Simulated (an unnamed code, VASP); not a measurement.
**Two plane-wave programs on SnTeSe**

The input INCAR:

```
SYSTEM = SnTeSe
PREC = Accurate
ENCUT = 520
EDIFF = 1E-7
ISMEAR = 0
SIGMA = 0.1
LREAL = .FALSE.
LASPH = .TRUE.
NELM = 80
ALGO = Normal
ISIF = 2
LWAVE = .FALSE.
LCHARG = .FALSE.
LDIPOL = .TRUE.
IDIPOL = 3
DIPOL = 0.5 0.5 0.257
GGA = PE
IVDW = 12
NBANDS = 20
```

The input KPOINTS:

```
regular mesh
0
G
  9 9 1
  0 0 0
```

Contents of POSCAR:

```
SnTeSe
1.0
    3.9346204727      0.0000000000      0.0000000000
   -1.9673102363      3.4074812836      0.0000000000
    0.0000000000      0.0000000000     24.3465357784
Sn Se Te
1 1 1
Direct
    0.0000000000      0.0000000000      0.2611267592
    0.3333333333      0.6666666667      0.3254371776
    0.6666666667      0.3333333333      0.1848312237
```

Input for the unnamed code:

```yaml
crystal:
  lattice:
    - [3.9346204727, 0.0, 0.0]
    - [-1.9673102363, 3.4074812836, 0.0]
    - [0.0, 0.0, 24.3465357784]
  atoms:
    - { symbol: Sn, position: [0.0, 0.0, 0.2611267592] }
    - { symbol: Se, position: [0.3333333333, 0.6666666667, 0.3254371776] }
    - { symbol: Te, position: [0.6666666667, 0.3333333333, 0.1848312237] }
basis:
  ecutwfc: 420
kpoints:
  mp_grid: { grid: [9, 9, 1] }
hamiltonian:
  xc: pbe
  dispersion: d3bj
scf:
  occupations: { method: gaussian, width: 0.1 }
output:
  forces: true
  eigenvalues: true
efield:
  axis: 3
  dipole_correction: true
  ramp_width: 0.04
```

Alike in both runs: task single point; functional PBE; dispersion D3(BJ); k mesh 9 × 9 × 1; occupations gaussian, width 0.1 eV; no spin polarisation.

```csv
,VASP,unnamed code
version,VASP 6.6.1,unnamed code
potentials or method,"VASP PAW PBE potentials, release 64 (Sn_d, Se, Te)","scalar-relativistic, plane waves, PAW"
plane-wave cutoff (eV),520,420
valence electrons in the cell,26,46
```

|  | VASP | unnamed code | unnamed code less VASP |
| --- | --- | --- | --- |
| gap on the k mesh at the Fermi level (eV) | none | none | - |
| rms of the force components (eV/Å) | 0.041 | 0.038 | -0.0027 |
| work function, face that differs most (eV) | 5.24 | 5.32 | +0.079 |

Atom by atom the forces differ by 0.006 eV/Å (rms over components). A gap of «none» marks a metal or a gap that the smearing closes. The functional is the same, so the differences come from potentials, cutoffs and numerics. The two sets of potentials don't hold the same shells in valence.

Spin-orbit coupling is left out, which matters for the levels of Te.
